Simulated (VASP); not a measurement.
# From one sheet to two: SnS monolayer, part 5 of 6

What are the lattice, gap and band positions of SnS monolayer, and what does a second sheet change?

VASP 6.6.1, plane waves and PAW; the level of theory is named at each step.

So far. Step 12 (A rigid stacking): Energy at zero smearing: -37.18156 eV.

## (13) A rigid stacking

Level of this step: PBE with D3(BJ); plane waves and PAW (Sn, S) (VASP).

Contents of INCAR:

```
SYSTEM = SnS
PREC = Normal
ENCUT = 350
EDIFF = 1E-05
NELM = 120
ISMEAR = 0
SIGMA = 0.03
LREAL = .FALSE.
ALGO = Fast
GGA = PE
IVDW = 12
NBANDS = 28
LORBIT = 11
LWAVE = .FALSE.
LCHARG = .FALSE.
KPAR = 4
IDIPOL = 3
LDIPOL = .TRUE.
DIPOL = 0.5 0.5 0.5
```

Contents of POSCAR:

```
SnS
1.0
    4.3456146273      0.0000000000      0.0000000000
    0.0000000000      4.0676482876      0.0000000000
    0.0000000000      0.0000000000     25.9711523112
Sn S
4 4
Direct
    0.1064251900      0.0000000000      0.4403184000
    0.6064251900      0.5000000000      0.3272862100
    0.3935748100      0.0000000000      0.6727137900
    0.8935748100      0.5000000000      0.5596816000
    0.5135748100      0.5000000000      0.4260330800
    0.0135748100      0.0000000000      0.3415715200
    0.9864251900      0.5000000000      0.6584284800
    0.4864251900      0.0000000000      0.5739669200
```

Contents of KPOINTS:

```
Automatic mesh
0
Gamma
7 8 1
0 0 0
```

The projector-augmented-wave data sets are Sn and S (PBE family, release 64).

The run is started by

```
mpirun -np 4 vasp_std
```

What it wrote:

```text
[... set-up lines as in an earlier step ...]
 entering main loop
       N       E                     dE             d eps       ncg     rms          rms(c)
DAV:   1     0.233475342386E+03    0.23348E+03   -0.10806E+04  1120   0.773E+02
DAV:   2     0.277985543956E+00   -0.23320E+03   -0.22648E+03  1604   0.166E+02
DAV:   3    -0.352858458147E+02   -0.35564E+02   -0.35099E+02  1348   0.700E+01
DAV:   4    -0.368946379230E+02   -0.16088E+01   -0.16019E+01  1552   0.170E+01
[...]
RMM:  20    -0.352444128075E+02   -0.16107E-04   -0.10433E-06   593   0.388E-03    0.193E-03
RMM:  21    -0.352444345620E+02   -0.21755E-04   -0.21754E-06   703   0.452E-03    0.651E-04
RMM:  22    -0.352444368358E+02   -0.22738E-05   -0.45319E-07   460   0.335E-03
   1 F= -.37369148E+02 E0= -.37369148E+02  d E =-.444769E-14
```

Elapsed: 17 s, on 4 MPI ranks of AMD EPYC 9R45, shared host; peak memory 1.1 GiB; 67 s of CPU time.

Parts of OUTCAR (step 13):

```text
 Edisp (eV)   -2.12471

  Total      -0.98583    -1.17314    -0.82492     0.00000     0.00000     0.03446
  in kB      -3.44054    -4.09425    -2.87896     0.00000     0.00000     0.12028
  external pressure =       -3.47 kB  Pullay stress =        0.00 kB

 POSITION                                       TOTAL-FORCE (eV/Angst)
 -----------------------------------------------------------------------------------
      0.46248      0.00000     11.43558         0.026069      0.000000      0.142598
      2.63529      2.03382      8.50000         0.014308      0.000000      0.012634
      1.71032      0.00000     17.47115        -0.014308      0.000000     -0.012634
      3.88313      2.03382     14.53558        -0.026069      0.000000     -0.142598
      2.23180      2.03382     11.06457        -0.010828      0.000000      0.154985
      0.05899      0.00000      8.87101        -0.023694      0.000000     -0.042143
      4.28662      2.03382     17.10015         0.023694      0.000000      0.042143
      2.11382      0.00000     14.90658         0.010828      0.000000     -0.154985
 -----------------------------------------------------------------------------------
    total drift:                                0.000000      0.000000      0.000000

  FREE ENERGIE OF THE ION-ELECTRON SYSTEM (eV)
  ---------------------------------------------------
  free  energy   TOTEN  =       -37.3691481563 eV

  energy  without entropy=      -37.3691481563  energy(sigma->0) =      -37.36914816

[... 2 parts as in an earlier step ...]

[... 1 further part left out ...]
[key lines of the parts left out:]
E-fermi :  -0.6644
```

Energy at zero smearing: -37.36915 eV.

## (14) A rigid stacking

INCAR is that of step 13.

Contents of POSCAR:

```
SnS
1.0
    4.3456146273      0.0000000000      0.0000000000
    0.0000000000      4.0676482876      0.0000000000
    0.0000000000      0.0000000000     25.9711523112
Sn S
4 4
Direct
    0.1064251900      0.0000000000      0.4403184000
    0.6064251900      0.5000000000      0.3272862100
    0.8935748100      0.5000000000      0.6727137900
    0.3935748100      0.0000000000      0.5596816000
    0.5135748100      0.5000000000      0.4260330800
    0.0135748100      0.0000000000      0.3415715200
    0.4864251900      0.0000000000      0.6584284800
    0.9864251900      0.5000000000      0.5739669200
```

KPOINTS is that of step 13.

The run is started by

```
mpirun -np 4 vasp_std
```

What it wrote:

```text
[... set-up lines as in an earlier step ...]
 entering main loop
       N       E                     dE             d eps       ncg     rms          rms(c)
DAV:   1     0.234237493960E+03    0.23424E+03   -0.10809E+04  1120   0.772E+02
DAV:   2     0.237024934142E+00   -0.23400E+03   -0.22804E+03  1636   0.165E+02
DAV:   3    -0.351144715926E+02   -0.35351E+02   -0.34863E+02  1312   0.696E+01
DAV:   4    -0.368207730848E+02   -0.17063E+01   -0.16998E+01  1564   0.174E+01
[...]
RMM:  18    -0.351809159874E+02   -0.30138E-04   -0.37916E-06   915   0.724E-03    0.615E-03
RMM:  19    -0.351809638976E+02   -0.47910E-04   -0.34522E-06   849   0.588E-03    0.210E-03
RMM:  20    -0.351809735918E+02   -0.96942E-05   -0.69998E-07   520   0.352E-03
   1 F= -.37296985E+02 E0= -.37296985E+02  d E =-.859770E-19
```

The job ended after 16 s (4 MPI ranks; peak memory 1.1 GiB).

Parts of OUTCAR (step 14):

```text
 Edisp (eV)   -2.11601

  Total      -1.49893    -1.67654    -0.36567     0.00000     0.00000     0.41155
  in kB      -5.23127    -5.85112    -1.27617     0.00000     0.00000     1.43630
  external pressure =       -4.12 kB  Pullay stress =        0.00 kB

 POSITION                                       TOTAL-FORCE (eV/Angst)
 -----------------------------------------------------------------------------------
      0.46248      0.00000     11.43558        -0.071055      0.000000     -0.018914
      2.63529      2.03382      8.50000        -0.006479      0.000000      0.018167
      3.88313      2.03382     17.47115         0.006479      0.000000     -0.018167
      1.71032      0.00000     14.53558         0.071055      0.000000      0.018914
      2.23180      2.03382     11.06457         0.004969      0.000000      0.135663
      0.05899      0.00000      8.87101        -0.017841      0.000000     -0.033657
      2.11382      0.00000     17.10015         0.017841      0.000000      0.033657
      4.28662      2.03382     14.90658        -0.004969      0.000000     -0.135663
 -----------------------------------------------------------------------------------
    total drift:                                0.000000      0.000000      0.000000

  FREE ENERGIE OF THE ION-ELECTRON SYSTEM (eV)
  ---------------------------------------------------
  free  energy   TOTEN  =       -37.2969848831 eV

  energy  without entropy=      -37.2969848831  energy(sigma->0) =      -37.29698488

[... 2 parts as in an earlier step ...]

[... 1 further part left out ...]
[key lines of the parts left out:]
E-fermi :  -0.5745
```

Energy at zero smearing: -37.29698 eV.

## (15) A rigid stacking

INCAR is that of step 14.

Contents of POSCAR:

```
SnS
1.0
    4.3456146273      0.0000000000      0.0000000000
    0.0000000000      4.0676482876      0.0000000000
    0.0000000000      0.0000000000     25.9711523112
Sn S
4 4
Direct
    0.1064251900      0.0000000000      0.4403184000
    0.6064251900      0.5000000000      0.3272862100
    0.3935748100      0.5000000000      0.6727137900
    0.8935748100      0.0000000000      0.5596816000
    0.5135748100      0.5000000000      0.4260330800
    0.0135748100      0.0000000000      0.3415715200
    0.9864251900      0.0000000000      0.6584284800
    0.4864251900      0.5000000000      0.5739669200
```

KPOINTS is that of step 14.

The run is started by

```
mpirun -np 4 vasp_std
```

What it wrote:

```text
[... set-up lines as in an earlier step ...]
 entering main loop
       N       E                     dE             d eps       ncg     rms          rms(c)
DAV:   1     0.234496130688E+03    0.23450E+03   -0.10804E+04  1120   0.773E+02
DAV:   2     0.129816124127E+01   -0.23320E+03   -0.22661E+03  1616   0.165E+02
DAV:   3    -0.348723305310E+02   -0.36170E+02   -0.35446E+02  1328   0.700E+01
DAV:   4    -0.366326133222E+02   -0.17603E+01   -0.17516E+01  1500   0.175E+01
[...]
RMM:  20    -0.349783613983E+02   -0.14161E-04   -0.12634E-06   593   0.412E-03    0.187E-03
RMM:  21    -0.349783805441E+02   -0.19146E-04   -0.19764E-06   663   0.440E-03    0.681E-04
RMM:  22    -0.349783836294E+02   -0.30854E-05   -0.56914E-07   456   0.350E-03
   1 F= -.37095943E+02 E0= -.37095943E+02  d E =-.241778E-15
```

Wall time 17 s (4 MPI ranks); peak memory 1.1 GiB.

OUTCAR, selected parts (step 15):

```text
 Edisp (eV)   -2.11756

  Total      -1.40140    -1.59859     2.12117     0.00000     0.00000    -0.63151
  in kB      -4.89089    -5.57908     7.40286     0.00000     0.00000    -2.20396
  external pressure =       -1.02 kB  Pullay stress =        0.00 kB

 POSITION                                       TOTAL-FORCE (eV/Angst)
 -----------------------------------------------------------------------------------
      0.46248      0.00000     11.43558         0.136747      0.000000     -0.492112
      2.63529      2.03382      8.50000         0.036950      0.000000     -0.026456
      1.71032      2.03382     17.47115        -0.036950     -0.000000      0.026456
      3.88313      0.00000     14.53558        -0.136747      0.000000      0.492112
      2.23180      2.03382     11.06457         0.097557      0.000000      0.229054
      0.05899      0.00000      8.87101        -0.060388      0.000000     -0.153631
      4.28662      0.00000     17.10015         0.060388      0.000000      0.153631
      2.11382      2.03382     14.90658        -0.097557      0.000000     -0.229054
 -----------------------------------------------------------------------------------
    total drift:                                0.000000      0.000000     -0.000000

  FREE ENERGIE OF THE ION-ELECTRON SYSTEM (eV)
  ---------------------------------------------------
  free  energy   TOTEN  =       -37.0959428422 eV

  energy  without entropy=      -37.0959428422  energy(sigma->0) =      -37.09594284

[... 2 parts as in an earlier step ...]

[... 1 further part left out ...]
[key lines of the parts left out:]
E-fermi :  -0.4458
```

Energy at zero smearing: -37.09594 eV.

## (16) Relaxing the bilayer

The lowest stacking relaxes at the monolayer's lattice.

INCAR, as its differences from that of step 15:

```diff
@@ -3,3 +3,3 @@
 ENCUT = 350
-EDIFF = 1E-05
+EDIFF = 1E-06
 NELM = 120
@@ -16,2 +16,8 @@
 KPAR = 4
+IBRION = 2
+NSW = 50
+ISIF = 2
+EDIFFG = -0.015
+POTIM = 0.4
+MAXMIX = 40
 IDIPOL = 3
```

Contents of POSCAR:

```
SnS
1.0
    4.3456146273      0.0000000000      0.0000000000
    0.0000000000      4.0676482876      0.0000000000
    0.0000000000      0.0000000000     25.9711523112
Sn S
4 4
Direct
    0.1064251900      0.0000000000      0.4403184000
    0.6064251900      0.5000000000      0.3272862100
    0.3935748100      0.0000000000      0.6727137900
    0.8935748100      0.5000000000      0.5596816000
    0.5135748100      0.5000000000      0.4260330800
    0.0135748100      0.0000000000      0.3415715200
    0.9864251900      0.5000000000      0.6584284800
    0.4864251900      0.0000000000      0.5739669200
```

KPOINTS is that of step 15.

The run is started by

```
mpirun -np 4 vasp_std
```

What it wrote:

```text
[... set-up lines as in an earlier step ...]
 entering main loop
       N       E                     dE             d eps       ncg     rms          rms(c)
[... 5 cycles as in an earlier step ...]
RMM:   6    -0.352568065070E+02    0.16856E+01   -0.35367E+00  1120   0.590E+00    0.703E+00
RMM:   7    -0.353213726919E+02   -0.64566E-01   -0.23839E+00  1120   0.455E+00    0.286E+00
RMM:   8    -0.352619301430E+02    0.59443E-01   -0.56053E-01  1120   0.279E+00    0.701E-01
RMM:   9    -0.352424625690E+02    0.19468E-01   -0.59492E-02  1148   0.102E+00    0.159E-01
RMM:  10    -0.352442391091E+02   -0.17765E-02   -0.24341E-02  1376   0.468E-01    0.161E-01
RMM:  11    -0.352437393623E+02    0.49975E-03   -0.78565E-03  1124   0.313E-01    0.929E-02
RMM:  12    -0.352434112146E+02    0.32815E-03   -0.10457E-03  1133   0.139E-01    0.472E-02
RMM:  13    -0.352438884911E+02   -0.47728E-03   -0.88870E-04  1165   0.912E-02    0.472E-02
RMM:  14    -0.352440187606E+02   -0.13027E-03   -0.16774E-04  1301   0.422E-02    0.237E-02
RMM:  15    -0.352442321376E+02   -0.21338E-03   -0.45431E-05  1134   0.259E-02    0.709E-03
RMM:  16    -0.352442619177E+02   -0.29780E-04   -0.14455E-05  1056   0.126E-02    0.633E-03
RMM:  17    -0.352443270727E+02   -0.65155E-04   -0.10333E-05   950   0.950E-03    0.404E-03
RMM:  18    -0.352443481671E+02   -0.21094E-04   -0.12094E-05  1093   0.106E-02    0.701E-03
RMM:  19    -0.352443936930E+02   -0.45526E-04   -0.27887E-06   797   0.570E-03    0.926E-04
RMM:  20    -0.352444136501E+02   -0.19957E-04   -0.16110E-06   770   0.325E-03    0.179E-03
RMM:  21    -0.352444343519E+02   -0.20702E-04   -0.22805E-06   754   0.335E-03    0.947E-04
RMM:  22    -0.352444366300E+02   -0.22780E-05   -0.26049E-07   487   0.154E-03    0.713E-04
RMM:  23    -0.352444381972E+02   -0.15672E-05   -0.18592E-07   482   0.141E-03    0.264E-04
RMM:  24    -0.352444387704E+02   -0.57324E-06   -0.12698E-07   497   0.135E-03
   1 F= -.37369150E+02 E0= -.37369150E+02  d E =-.373692E+02
 curvature:   0.00 expect dE= 0.000E+00 dE for cont linesearch  0.000E+00
 trial: gam= 0.00000 g(F)=  0.369E-02 g(S)=  0.000E+00 ort = 0.000E+00 (trialstep = 0.100E+01)
 search vector abs. value=  0.369E-02
 bond charge predicted
       N       E                     dE             d eps       ncg     rms          rms(c)
DAV:   1    -0.352464982234E+02   -0.20600E-02   -0.10144E-01  1304   0.128E+00    0.182E-01
RMM:   2    -0.352471256837E+02   -0.62746E-03   -0.60107E-03  1120   0.381E-01    0.180E-01
RMM:   3    -0.352469878396E+02    0.13784E-03   -0.16634E-03  1125   0.187E-01    0.503E-02
RMM:   4    -0.352470086290E+02   -0.20789E-04   -0.22731E-04  1137   0.844E-02    0.332E-02
RMM:   5    -0.352470001738E+02    0.84552E-05   -0.27041E-04  1121   0.615E-02    0.152E-02
RMM:   6    -0.352470336373E+02   -0.33464E-04   -0.38382E-05  1167   0.301E-02    0.213E-02
RMM:   7    -0.352470259454E+02    0.76919E-05   -0.13896E-05  1132   0.152E-02    0.126E-02
RMM:   8    -0.352470288613E+02   -0.29159E-05   -0.46789E-06   928   0.872E-03    0.451E-03
RMM:   9    -0.352470287497E+02    0.11165E-06   -0.13640E-06   724   0.474E-03
   2 F= -.37372446E+02 E0= -.37372446E+02  d E =-.329636E-02
[... from here on, the cycles between the ionic steps are left out ...]
   3 F= -.37377925E+02 E0= -.37377925E+02  d E =-.877482E-02
   4 F= -.37378378E+02 E0= -.37378378E+02  d E =-.922781E-02
   5 F= -.37382268E+02 E0= -.37382268E+02  d E =-.388986E-02
   6 F= -.37392868E+02 E0= -.37392868E+02  d E =-.144901E-01
   7 F= -.37409070E+02 E0= -.37409070E+02  d E =-.306925E-01
   8 F= -.37417152E+02 E0= -.37417152E+02  d E =-.387743E-01
   9 F= -.37418493E+02 E0= -.37418493E+02  d E =-.401151E-01
  10 F= -.37420755E+02 E0= -.37420755E+02  d E =-.226206E-02
  11 F= -.37427245E+02 E0= -.37427245E+02  d E =-.875223E-02
  12 F= -.37438792E+02 E0= -.37438792E+02  d E =-.202991E-01
  13 F= -.37454879E+02 E0= -.37454879E+02  d E =-.363859E-01
  14 F= -.37448238E+02 E0= -.37448238E+02  d E =-.297453E-01
  15 F= -.37459296E+02 E0= -.37459296E+02  d E =-.408034E-01
  16 F= -.37466133E+02 E0= -.37466133E+02  d E =-.683630E-02
  17 F= -.37477593E+02 E0= -.37477593E+02  d E =-.182967E-01
  18 F= -.37478567E+02 E0= -.37478567E+02  d E =-.192707E-01
  19 F= -.37479803E+02 E0= -.37479803E+02  d E =-.123557E-02
  20 F= -.37480172E+02 E0= -.37480172E+02  d E =-.160493E-02
  21 F= -.37480695E+02 E0= -.37480695E+02  d E =-.522804E-03
  22 F= -.37481510E+02 E0= -.37481510E+02  d E =-.133837E-02
  23 F= -.37481537E+02 E0= -.37481537E+02  d E =-.136558E-02
 curvature:  -5.21 expect dE=-0.112E-02 dE for cont linesearch -0.563E-06
 trial: gam= 0.69141 g(F)=  0.215E-03 g(S)=  0.000E+00 ort =-0.698E-05 (trialstep = 0.295E+01)
 search vector abs. value=  0.421E-03
 bond charge predicted
       N       E                     dE             d eps       ncg     rms          rms(c)
DAV:   1    -0.352591601546E+02    0.20554E-02   -0.62123E-02  1124   0.104E+00    0.150E-01
RMM:   2    -0.352593540881E+02   -0.19393E-03   -0.32548E-03  1120   0.304E-01    0.139E-01
RMM:   3    -0.352595413647E+02   -0.18728E-03   -0.98371E-04  1249   0.145E-01    0.523E-02
RMM:   4    -0.352595296330E+02    0.11732E-04   -0.12784E-04  1134   0.600E-02    0.410E-02
RMM:   5    -0.352595383800E+02   -0.87470E-05   -0.54762E-05  1166   0.335E-02    0.276E-02
RMM:   6    -0.352595419501E+02   -0.35701E-05   -0.28198E-05  1193   0.218E-02    0.300E-02
RMM:   7    -0.352595424647E+02   -0.51457E-06   -0.73349E-06  1000   0.119E-02
  24 F= -.37481939E+02 E0= -.37481939E+02  d E =-.401890E-03
 trial-energy change:   -0.000402  1 .order   -0.000399   -0.000618   -0.000179
 step:   4.1463(harm=  4.1463)  dis= 0.00682  next Energy=   -37.481972 (dE=-0.435E-03)
 reached required accuracy - stopping structural energy minimisation
```

The job ended after 3.2 min (4 MPI ranks; peak memory 1.2 GiB; 13 min of CPU time).

Parts of OUTCAR (step 16):

```text
   NELECT =      40.0000    total number of electrons

 Edisp (eV)   -2.22032

 E-fermi :  -0.5911

 k-point     1 :       0.0000    0.0000    0.0000
  band No.  band energies     occupation
    ...
     16      -2.5540      2.00000
     17      -2.4987      2.00000
     18      -2.3912      2.00000
     19      -1.1798      2.00000
     20      -1.0372      2.00000
     21       0.7173      0.00000
     22       1.9806      0.00000
     23       2.2505      0.00000
     24       2.3634      0.00000
     25       2.7969      0.00000
    ...

 Edisp (eV)   -2.22240

  Total      -0.70262    -1.12960    -0.11386     0.00000     0.00000    -0.02182
  in kB      -2.45215    -3.94229    -0.39737     0.00000     0.00000    -0.07615
  external pressure =       -2.26 kB  Pullay stress =        0.00 kB

 POSITION                                       TOTAL-FORCE (eV/Angst)
 -----------------------------------------------------------------------------------
      0.48364      0.00000     11.68472         0.002518      0.000000      0.011506
      2.64145      2.03382      8.77593         0.007237      0.000000      0.003862
      1.70417      0.00000     17.19522        -0.007237      0.000000     -0.003862
      3.86198      2.03382     14.28643        -0.002518      0.000000     -0.011506
      2.23448      2.03382     11.35743         0.007260      0.000000      0.012306
      0.06160      0.00000      9.09853        -0.008500      0.000000     -0.000056
      4.28402      2.03382     16.87263         0.008500      0.000000      0.000056
      2.11113      0.00000     14.61372        -0.007260      0.000000     -0.012306
 -----------------------------------------------------------------------------------
    total drift:                               -0.000000      0.000000      0.000000

  FREE ENERGIE OF THE ION-ELECTRON SYSTEM (eV)
  ---------------------------------------------------
  free  energy   TOTEN  =       -37.4819393830 eV

  energy  without entropy=      -37.4819393830  energy(sigma->0) =      -37.48193938

 vacuum level on the upper side and lower side of the slab         3.434         3.434

[... 9 parts as in an earlier step ...]

[... 10 further parts left out ...]
```

Step by step (22 of 24):

```
step  energy less that of the first step (eV)  largest force (eV/Å)
   1                                   0.0000                0.1553
   2                                  -0.0033                0.1327
   3                                  -0.0088                0.0996
   4                                  -0.0092                0.1279
   5                                  -0.0131                0.1264
   6                                  -0.0237                0.1419
   8                                  -0.0480                0.4151
   9                                  -0.0493                0.3440
  10                                  -0.0516                0.3405
  11                                  -0.0581                0.3285
  12                                  -0.0696                0.3038
  13                                  -0.0857                0.2480
  14                                  -0.0791                0.2487
  15                                  -0.0901                0.2067
  16                                  -0.0970                0.1689
  17                                  -0.1084                0.1128
  19                                  -0.1107                0.0523
  20                                  -0.1110                0.0414
  21                                  -0.1115                0.0364
  22                                  -0.1124                0.0280
  23                                  -0.1124                0.0377
  24                                  -0.1128                0.0143
```

The atoms that moved most (Å):

```csv
atom,dx,dy,dz,length
S8,-0.003,0.000,-0.293,0.293
S5,0.003,0.000,0.293,0.293
Sn2,0.006,0.000,0.276,0.276
Sn3,-0.006,0.000,-0.276,0.276
Sn4,-0.021,0.000,-0.249,0.250
Sn1,0.021,0.000,0.249,0.250
S7,-0.003,0.000,-0.228,0.228
S6,0.003,0.000,0.228,0.228
```

The relaxed structure:

```
Sn S
1.0
     4.34561    0.00000    0.00000
     0.00000    4.06765    0.00000
     0.00000    0.00000   25.97115
Sn S
4 4
Direct
  0.11129 0.00000 0.44991
  0.60784 0.50000 0.33791
  0.39216 0.00000 0.66209
  0.88871 0.50000 0.55009
  0.51419 0.50000 0.43731
  0.01417 0.00000 0.35033
  0.98583 0.50000 0.64967
  0.48581 0.00000 0.56269
```

This step gave:

| Quantity | Value |
| --- | --- |
| electronic cycles | 248 |
| free energy (TOTEN) | -37.48 eV |
| Fermi energy | -0.5911 eV |
| gap on the k-mesh | 1.258 eV |
| least direct gap on the k-mesh | 1.439 eV |

The run ended after 24 ionic steps, 0.113 eV below its first step, once the forces on the free atoms met EDIFFG = -0.015.

[end of part 5 of 6]

[Lines on the potential files, build, host, timing and source positions are cut from VASP's logs without a mark.]

[Logs are printed without paths, hosts, clocks, repeated set-up lines and the standing remarks that a program may print on its own settings, such as how far it seeks lower states.]

[Hosts, paths, dates, database ids (printed as entryN), source tags and the programs' standing remarks are cut or masked in the printed files.]

[Runs that stopped without an error message from VASP are left out.]

[In band tables of VASP the shares of atoms and orbitals are scaled to a sum of 1 inside the atoms' spheres.]
